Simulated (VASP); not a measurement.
```yaml
crystal:
  lattice:
    - [-1.64206, 1.63416, 3.98429]
    - [1.64206, -1.63416, 3.98429]
    - [1.64206, 1.63416, -3.98429]
  atoms:
    - { symbol: Si, position: [0.66500, 0.66500, 0.00000] }
    - { symbol: Si, position: [0.33500, 0.33500, 0.00000] }
    - { symbol: Mo, position: [0.00000, 0.00894, 0.00894] }
```

The base run (VASP): PBE GGA, plane waves, VASP's PBE PAW potentials (set 64). Settings: 400 eV cut-off, 12×12×12 Γ-centred mesh, first-order Methfessel-Paxton smearing of 0.10 eV, potentials Si Mo_sv.

One setting is varied; ΔE counts from the base run. The base run took about 70 core-seconds. Times come from single runs on busy shared machines, so they are rough: good to a factor of about 2.

```json
[
 {"setting": "base run", "cost over the base run": "reference", "electronic steps": "13", "ΔE (meV/atom)": "0.0"},
 {"setting": "AMIX = 0.2, BMIX = 0.0001, IMIX = 4", "cost over the base run": "within a factor of 2", "electronic steps": "15", "ΔE (meV/atom)": "0.0"},
 {"setting": "AMIX = 0.1, BMIX = 1.0, IMIX = 4", "cost over the base run": "within a factor of 2", "electronic steps": "15", "ΔE (meV/atom)": "0.0"},
 {"setting": "AMIX = 0.2, BMIX = 0.0001, IMIX = 1", "cost over the base run": "about 2 times", "electronic steps": "26", "ΔE (meV/atom)": "0.0"},
 {"setting": "AMIX = 0.2, BMIX = 3.0, IMIX = 1", "cost over the base run": "…", "electronic steps": "…", "ΔE (meV/atom)": "0.0"}
]
```

Task: What belongs in the gaps?

Result: 
- AMIX = 0.2, BMIX = 3.0, IMIX = 1, cost over the base run: about 4 times
- AMIX = 0.2, BMIX = 3.0, IMIX = 1, electronic steps: 49

Left out are runs that failed, have no time on record or changed the cell.

The compound is MoSi2 in the MoSi2 type structure. The cell was not relaxed at this level, it is distorted from the ideal structure.
